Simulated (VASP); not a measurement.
Given:

```yaml
crystal:
  lattice:
    - [2.28403, -3.95605, 0.00000]
    - [2.28403, 3.95605, 0.00000]
    - [0.00000, 0.00000, 7.43680]
  atoms:
    - { symbol: Mg, position: [0.66667, 0.33333, 0.49986] }
    - { symbol: Mg, position: [0.33333, 0.66667, 0.99986] }
    - { symbol: Te, position: [0.66667, 0.33333, 0.87614] }
    - { symbol: Te, position: [0.33333, 0.66667, 0.37614] }
```

These are SCAN meta-GGA, VASP's PBE PAW potentials (set 64) (plane waves; VASP) values and carry that method's errors. Numerical set-up: 520 eV cut-off, 8×8×4 Γ-centred mesh, tetrahedra with Blöchl corrections, potentials Mg Te.

Unless said otherwise, spin-orbit coupling is left out, though it shifts the bands of the heavy elements here.

Task: Give the energies of bands 3 to 11 at the high-symmetry points, in eV from the valence-band maximum.

Result: 
```tsv
band	Γ	M	K	A	L	H
3	-3.29	-3.10	-2.55	-1.99	-3.19	-2.96
4	-0.50	-2.62	-2.55	-1.99	-3.19	-2.96
5	-0.50	-1.99	-2.40	-0.27	-0.90	-1.97
6	-0.01	-1.25	-1.42	-0.27	-0.90	-1.97
7	-0.01	-1.00	-1.42	-0.27	-0.90	-0.64
8	0.00	-0.45	-1.39	-0.27	-0.90	-0.64
9	3.08	3.59	3.86	4.04	3.66	4.41
10	3.54	4.37	6.35	4.04	3.66	4.41
11	5.78	4.68	6.35	6.04	4.75	5.50
```

The gap is direct, 3.08 eV, from the valence maximum at Γ to the conduction minimum at Γ.

The compound is MgTe in the wurtzite structure. It was relaxed first.
